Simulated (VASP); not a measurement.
Computed with PBEsol GGA, VASP's PBE PAW potentials (set 64) (plane waves; VASP 6.6.1).

The input files of a VASP run:

**KPOINTS_OPT**
```
k-points along high-symmetry lines
15
Line-mode
Reciprocal
  0.000000   0.000000   0.000000 ! GAMMA
  0.500000   0.500000   0.000000 ! S

  0.000000   0.000000   0.000000 ! GAMMA
  0.000000   0.000000   0.500000 ! Z

  0.000000   0.000000   0.000000 ! GAMMA
  0.500000   0.000000   0.000000 ! X

  0.000000   0.000000   0.000000 ! GAMMA
  0.000000   0.500000   0.000000 ! Y

  0.000000   0.000000   0.000000 ! GAMMA
  0.500000   0.000000   0.500000 ! U

  0.000000   0.000000   0.000000 ! GAMMA
  0.000000   0.500000   0.500000 ! T

  0.500000   0.500000   0.000000 ! S
  0.500000   0.500000   0.500000 ! R

  0.000000   0.000000   0.500000 ! Z
  0.500000   0.500000   0.500000 ! R
```

**POSCAR**
```
Sn
1
    6.1829294579     0.0000000000     0.0000000000
    0.0000000000     4.7147002298     0.0000000000
    0.0000000000     0.0000000000     4.7311101825
Sn
4
Direct
  0.0004131896   0.0000000000   0.0000000000
  0.2495868104   0.0000000000   0.5000000000
  0.5004131896   0.5000000000   0.5000000000
  0.7495868104   0.5000000000   0.0000000000
```

**INCAR**
```
SYSTEM = Sn
PREC = Accurate
ENCUT = 400
EDIFF = 1E-6
NELM = 100
ALGO = Normal
LREAL = .FALSE.
LASPH = .TRUE.
ISMEAR = 0
SIGMA = 0.05
GGA = PS
LMAXMIX = 4
LWAVE = .TRUE.
LCHARG = .FALSE.
LORBIT = 11
ISIF = 2
```

File KPOINTS:
```
Automatic mesh
0
gamma
 4 5 5
```

POTCAR, in this order: Sn_d (PBE.64 set). Program: vasp_std.

The run wrote:

OUTCAR:
```
 ion  position               nearest neighbor table
   1  0.000  0.000  0.000-   4 2.82   4 2.82   2 2.82   2 2.82
   2  0.250  0.000  0.500-   3 2.82   3 2.82   1 2.82   1 2.82
   3  0.500  0.500  0.500-   2 2.82   2 2.82   4 2.82   4 2.82
   4  0.750  0.500  0.000-   1 2.82   1 2.82   3 2.82   3 2.82
  LATTYP: Found a simple orthorhombic cell.
 ALAT       =     4.7147002298
 B/A-ratio  =     1.0034805930
 C/A-ratio  =     1.3114151816
 Subroutine PRICEL returns following result:
  LATTYP: Found a body centered orthorhombic cell.
 ALAT       =     4.7147002298
 B/A-ratio  =     1.0034805930
 C/A-ratio  =     1.3114151816
 Subroutine GETGRP returns: Found  8 space group operations
The static configuration has the point symmetry C_2v.
 The point group associated with its full space group is D_2h.
The dynamic configuration has the point symmetry C_2v.
 Subroutine INISYM returns: Found  8 space group operations
 Subroutine IBZKPT returns following result:
 Found     27 irreducible k-points:

 Following reciprocal coordinates:
            Coordinates               Weight
  0.000000  0.000000  0.000000      1.000000
...
```

**OSZICAR**
```
       N       E                     dE             d eps       ncg     rms          rms(c)
DAV:   1     0.506720284807E+03    0.50672E+03   -0.25232E+04  1790   0.212E+03
DAV:   2     0.483167392351E+02   -0.45840E+03   -0.45425E+03  1790   0.533E+02
DAV:   3    -0.144285356743E+02   -0.62745E+02   -0.62335E+02  2060   0.192E+02
DAV:   4    -0.169794019782E+02   -0.25509E+01   -0.25464E+01  1963   0.449E+01
DAV:   5    -0.170622158232E+02   -0.82814E-01   -0.82809E-01  2736   0.768E+00    0.453E+00
DAV:   6    -0.169213238460E+02    0.14089E+00   -0.88563E-02  2289   0.339E+00    0.261E+00
DAV:   7    -0.168513448664E+02    0.69979E-01   -0.13410E-01  1928   0.328E+00    0.240E-01
DAV:   8    -0.168536183420E+02   -0.22735E-02   -0.18071E-02  2057   0.150E+00    0.921E-02
DAV:   9    -0.168541365762E+02   -0.51823E-03   -0.91840E-04  2617   0.213E-01    0.360E-02
DAV:  10    -0.168541477074E+02   -0.11131E-04   -0.55660E-05  2181   0.438E-02    0.740E-03
DAV:  11    -0.168541513136E+02   -0.36062E-05   -0.58560E-06  1691   0.168E-02    0.228E-03
DAV:  12    -0.168541516672E+02   -0.35359E-06   -0.99991E-07  1359   0.626E-03
   1 F= -.16854152E+02 E0= -.16854151E+02  d E =-.808099E-06
       N       E                     dE             ncg
       N       E                     dE             ncg
       N       E                     dE             ncg
       N       E                     dE             ncg
       N       E                     dE             ncg
```

**OUTCAR**
```
------------------------ aborting loop because EDIFF is reached ----------------------------------------
  FORCE on cell =-STRESS in cart. coord.  units (eV):
  Direction    XX          YY          ZZ          XY          YZ          ZX
  --------------------------------------------------------------------------------------
  Total        1.2687551      0.1064789     -0.0277278      0.0000000      0.0000000      0.0000000
  in kB       14.7393030      1.2369806     -0.3221180      0.0000000      0.0000000      0.0000000
  external PRESSURE =       5.2180552 kB  Pullay stress =       0.0000000 kB
  volume of cell :      137.91
      direct lattice vectors                 reciprocal lattice vectors
     6.182929458  0.000000000  0.000000000     0.161735631  0.000000000  0.000000000
     0.000000000  4.714700230  0.000000000     0.000000000  0.212102562  0.000000000
     0.000000000  0.000000000  4.731110183     0.000000000  0.000000000  0.211366880
 POSITION                                       TOTAL-FORCE (eV/Angst)
 -----------------------------------------------------------------------------------
      0.00255      0.00000      0.00000        -0.007083      0.000000     -0.000000
      1.54318      0.00000      2.36556         0.007083      0.000000      0.000000
      3.09402      2.35735      2.36556        -0.007083      0.000000     -0.000000
      4.63464      2.35735      0.00000         0.007083     -0.000000      0.000000
 -----------------------------------------------------------------------------------
    total drift:                                0.000000     -0.000000      0.000000
  FREE ENERGIE OF THE ION-ELECTRON SYSTEM (eV)
  ---------------------------------------------------
  free  energy   TOTEN  =       -16.8541516672 eV

  energy  without entropy=      -16.8541508591  energy(sigma->0) =      -16.85415126

 total charge

# of ion       s       p       d       tot
------------------------------------------
    1        1.165   1.199   9.969  12.333
    2        1.165   1.199   9.969  12.333
    3        1.165   1.199   9.969  12.333
    4        1.165   1.199   9.969  12.333
--------------------------------------------------
tot          4.662   4.795  39.876  49.333
```
(Selected blocks of OUTCAR.)

File OUTCAR:
```
 val. band max:        5.3432003417   @ k =   0.0000   0.0000   0.0000

 cond. band min:       5.6129585410   @ k =   0.5000   0.4000   0.0000


 Fermi energy:         5.4718670652

 k-point     1 :       0.0000    0.0000    0.0000
  band No.  band energies     occupation
      1     -16.2108      2.00000
      2     -16.2086      2.00000
      3     -16.1958      2.00000
      4     -16.1713      2.00000
      5     -16.1678      2.00000
      6     -16.1218      2.00000
      7     -16.1174      2.00000
      8     -16.0743      2.00000
      9     -16.0727      2.00000
     10     -15.9550      2.00000
     11     -15.9545      2.00000
     12     -15.9138      2.00000
     13     -15.9103      2.00000
     14     -15.8394      2.00000
     15     -15.8351      2.00000
     16     -15.8322      2.00000
     17     -15.7938      2.00000
     18     -15.7862      2.00000
     19     -15.7725      2.00000
     20     -15.7697      2.00000
     21      -5.1624      2.00000
     22      -1.9230      2.00000
     23      -1.9150      2.00000
     24       2.6800      2.00000
     25       2.7134      2.00000
     26       4.6035      2.00000
     27       5.3127      1.99999
     28       5.3432      1.99973
     29       5.7939      0.00000
     30       5.8397      0.00000
     31       5.8895      0.00000
     32       7.3583      0.00000
     33       7.6684      0.00000

 k-point     2 :       0.2500    0.0000    0.0000
  band No.  band energies     occupation
      1     -16.2056      2.00000
      2     -16.2032      2.00000
      3     -16.1923      2.00000
      4     -16.1777      2.00000
      5     -16.1745      2.00000
      6     -16.1341      2.00000
      7     -16.1089      2.00000
      8     -16.0973      2.00000
      9     -16.0180      2.00000
     10     -15.9995      2.00000
     11     -15.9816      2.00000
     12     -15.8924      2.00000
     13     -15.8611      2.00000
     14     -15.8500      2.00000
     15     -15.8289      2.00000
...
```

Unless said otherwise, spin-orbit coupling is left out, though it shifts the bands of the heavy elements here.

The compound is Sn in the diamond structure, grey tin, stable below 13 °C. This cell is a strained, orthorhombic form of it, compressed along the cube axis (x) and stretched along y and z. The band edges printed above are those of the 4×5×5 mesh alone; with the k-points along the high-symmetry lines included there is no gap.
